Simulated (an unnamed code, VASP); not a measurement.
# One calculation of BPd, two programs

```xyz
2
Lattice="2.7618 0.0000 0.0000 0.0000 2.7618 0.0000 0.0000 0.0000 2.7618" Properties=species:S:1:pos:R:3 pbc="T T T"
Pd    0.0000    0.0000    0.0000
B     1.3809    1.3809    1.3809
```

The cell was built by a generator and needn't be a form met in nature.

Alike in both runs: task single point; functional LDA; k mesh 12 × 12 × 12; no spin polarisation.

|  | VASP | unnamed code |
| --- | --- | --- |
| version | VASP 6.6.1 | unnamed code |
| potentials or method | VASP PAW LDA potentials, release 64 (Pd, B) | PAW plane waves |
| plane-wave cutoff (eV) | 520 | 420 |
| occupations | fermi-dirac, width 0.1 eV | fermi-dirac |
| valence electrons in the cell | 13 | 21 |

The unnamed code gave:

| Property | Result |
| --- | --- |
| pressure (GPa) | -9.8 |

Problem. Which values does VASP return?

Solution. Pressure (GPa): -9.3.

The two sets of potentials don't hold the same shells in valence.
